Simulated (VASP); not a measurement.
# Na5Ag2S4 (a cell with a defect) in VASP: a series of runs, part 2 of 2

VASP 6.6.1.

### Step 3. Single point, PBE

Input file INCAR:

```
SYSTEM = Na5Ag2S4
PREC = Accurate
ENCUT = 520
EDIFF = 1E-6
ISMEAR = -1
SIGMA = 0.1
LREAL = .False.
LASPH = .True.
NELM = 100
ALGO = Fast
ISIF = 2
LWAVE = .False.
LCHARG = .False.
GGA = PE
NBANDS = 52
```

Input file KPOINTS:

```
Automatic mesh
0
Gamma
  3 3 3
  0 0 0
```

Input file POSCAR:

```
Na5Ag2S4
1.0
    0.1406690000      0.0725650000      6.9757440000
    6.2384440000     -0.0163750000      0.1301440000
    3.0327420000      6.3283190000     -3.3566060000
Ag Na S
2 5 4
Direct
    0.9800861621      0.9894936937      0.9982973372
    0.4998454070      0.9800813176      0.0196887277
    0.6976103457      0.5264255622      0.9683535428
    0.4641108091      0.7932245570      0.4471771811
    0.0291832628      0.2156783559      0.5506994906
    0.5087226489      0.2056494176      0.5493629588
    0.9745468002      0.7711653708      0.4533941548
    0.1131532423      0.1233181285      0.2674040878
    0.8773564529      0.8620259933      0.7509950596
    0.3742497549      0.3952245723      0.7283343916
    0.6492024414      0.5958610166      0.3027197031
```

Potentials or basis: VASP PAW PBE potentials, release 64 (Ag, Na_pv, S).

Command:

```console
$ cat potpaw_PBE.64/Ag/POTCAR potpaw_PBE.64/Na_pv/POTCAR potpaw_PBE.64/S/POTCAR > POTCAR
$ mpirun -np 1 vasp_std > vasp.out
```

It took 3.6 min on 1 thread of Intel Xeon Platinum 8559C (Emerald Rapids), shared host; peak memory 0.48 GiB.

The run converged. Its results:

```
Free energy            : -35.3760 eV
Pressure               : 1.6 GPa
Largest force          : 1.572 eV/Å
Band gap on the k mesh : none (metal or under the smearing width)
```

Forces on the atoms (eV/Å):
```
Ag   1.113  1.109  0.043
Ag   0.550 -0.572  0.105
Na   0.008  0.494  0.205
Na  -0.230  0.337 -0.022
Na   0.214 -0.024 -0.087
Na   0.085 -0.567  0.330
Na  -0.073  0.573  0.027
S    0.275 -0.456 -0.028
S   -1.112 -1.005 -0.182
S   -0.246  0.581 -0.488
S   -0.584 -0.469  0.095
```

Stress tensor (GPa, compression positive):
```
 2.70  1.85 -0.54
 1.85  0.64 -0.44
-0.54 -0.44  1.58
```

Levels at points of the mesh, in eV from the Fermi level:
```
           k point  band 38  band 39  band 40  band 41  band 42  band 43  band 44  band 45
(0.00, 0.00, 0.00)    -0.46    -0.44    -0.35    -0.23     2.42     3.46     4.05     4.56
```

Caveat: the k mesh is coarse (spacing up to 0.37 Å⁻¹), so the values aren't converged.

### Step 4. Single point, PBE

Input file INCAR:

```
SYSTEM = Na5Ag2S4
PREC = Accurate
ENCUT = 520
EDIFF = 1E-7
ISMEAR = -1
SIGMA = 0.1
LREAL = .FALSE.
LASPH = .TRUE.
NELM = 100
ALGO = Fast
ISIF = 2
LWAVE = .FALSE.
LCHARG = .FALSE.
GGA = PE
NBANDS = 52
```

Input file KPOINTS:

```
regular mesh
0
G
  3 3 3
  0 0 0
```

Input file POSCAR:

```
Na5Ag2S4
1.0
    0.1406690000      0.0725650000      6.9757440000
    6.2384440000     -0.0163750000      0.1301440000
    3.0327420000      6.3283190000     -3.3566060000
Ag Na S
2 5 4
Direct
    0.9811351269      0.9903500038      0.9978754091
    0.5014932631      0.9802821583      0.0190121992
    0.6950264887      0.5253888816      0.9686808844
    0.4621032521      0.7921801636      0.4472114044
    0.0290086802      0.2127621371      0.5539428346
    0.5079390663      0.2060697159      0.5490369233
    0.9766159741      0.7706898454      0.4599082170
    0.1129537726      0.1239233586      0.2636894181
    0.8761560200      0.8630693390      0.7488270580
    0.3737078585      0.3985072713      0.7296831032
    0.6445662136      0.5909962558      0.3039270960
```

Potentials or basis: VASP PAW PBE potentials, release 64 (Ag, Na_pv, S).

Command:

```console
$ cat potpaw_PBE.64/Ag/POTCAR potpaw_PBE.64/Na_pv/POTCAR potpaw_PBE.64/S/POTCAR > POTCAR
$ mpirun -np 1 vasp_std > vasp.out
```

OUTCAR:

```text
SYSTEM = Na5Ag2S4
   PREC = Accurate
   ENCUT = 520
   EDIFF = 1E-7
   ISMEAR = -1
   LREAL = .FALSE.
   LASPH = .TRUE.
   NELM = 100
   ISIF = 2
   GGA = PE

 ion  position               nearest neighbor table
   1  0.981  0.990  0.998-   9 2.23   8 2.37   2 3.42   2 3.56
   2  0.501  0.980  0.019-  11 2.39  10 2.52   1 3.42   1 3.56
   3  0.695  0.525  0.969-  10 2.63
   4  0.462  0.792  0.447-  11 2.56   8 2.59
   5  0.029  0.213  0.554-   9 2.69  10 2.77   8 2.79
   6  0.508  0.206  0.549-  10 2.56   9 2.70
   7  0.977  0.771  0.460-   8 2.63  11 2.65
[... 988 lines left out ...]

 VOLUME and BASIS-vectors are now :
 -----------------------------------------------------------------------------
  energy-cutoff  :      520.00
  volume of cell :      277.18
      direct lattice vectors                 reciprocal lattice vectors
     0.140669000  0.072565000  6.975744000    -0.002773021  0.076970281  0.142609122
     6.238444000 -0.016375000  0.130144000     0.160142006 -0.078027751 -0.002417654
     3.032742000  6.328319000 -3.356606000     0.000446177  0.156935348 -0.001641513

 POSITION                                       TOTAL-FORCE (eV/Angst)
 -----------------------------------------------------------------------------------
      9.34256      6.36985      3.62356         0.915673      0.933289      0.028588
      6.24364      0.14065      3.56205         0.464829     -0.426925      0.073680
      6.31314      6.17195      1.66522         0.057478      0.527253      0.259395
      6.36325      2.85066      1.82550        -0.221068      0.343372      0.003443
      3.01135      3.50415     -1.62932         0.272549     -0.090072     -0.013071
      3.02209      3.50797      1.72717         0.122400     -0.533802      0.272429
      6.34007      2.96869      5.36919        -0.173466      0.436989     -0.042564
      1.58868      1.67488     -0.08104         0.375086     -0.289712     -0.126724
      7.77846      4.78826      3.71065        -1.043838     -0.850992     -0.253555
      4.75158      4.63826      0.20949        -0.401313      0.507345     -0.482325
      4.69930      1.96044      3.55308        -0.368328     -0.556745      0.280704
 -----------------------------------------------------------------------------------
    total drift:                               -0.001299     -0.000669      0.000177

  FREE ENERGIE OF THE ION-ELECTRON SYSTEM (eV)
  ---------------------------------------------------
  free  energy   TOTEN  =       -35.4166024342 eV

  energy  without entropy=      -35.1603434748  energy(sigma->0) =      -35.28847295
```

stdout:

```text
POSCAR found type information on POSCAR AgNaS
 POSCAR found :  3 types and      11 ions
 scaLAPACK will be used
 LDA part: xc-table for (Slater+PW92), standard interpolation
 POSCAR, INCAR and KPOINTS ok, starting setup
 FFT: planning ... GRIDC
 FFT: planning ... GRID_SOFT
 FFT: planning ... GRID
 WAVECAR not read
 entering main loop
```

Wall time 3.9 min (1 thread of Intel Xeon Platinum 8559C (Emerald Rapids), shared host); peak memory 0.46 GiB.

Results:

* Free energy: -35.4166 eV
* Pressure: 1.4 GPa
* Largest force: 1.370 eV/Å
* Band gap on the k mesh: none (metal or under the smearing width)

Forces on the atoms (eV/Å):
```
Ag   0.916  0.933  0.029
Ag   0.465 -0.427  0.074
Na   0.057  0.527  0.259
Na  -0.221  0.343  0.003
Na   0.273 -0.090 -0.013
Na   0.122 -0.534  0.272
Na  -0.173  0.437 -0.043
S    0.375 -0.290 -0.127
S   -1.044 -0.851 -0.254
S   -0.401  0.507 -0.482
S   -0.368 -0.557  0.281
```

Levels at points of the mesh, in eV from the Fermi level:
| k point | band 38 | band 39 | band 40 | band 41 | band 42 | band 43 | band 44 | band 45 |
| --- | --- | --- | --- | --- | --- | --- | --- | --- |
| (0.00, 0.00, 0.00) | -0.47 | -0.44 | -0.34 | -0.24 | 2.39 | 3.45 | 4.04 | 4.56 |

Caveat: the k mesh is coarse (spacing up to 0.37 Å⁻¹), so the values aren't converged.
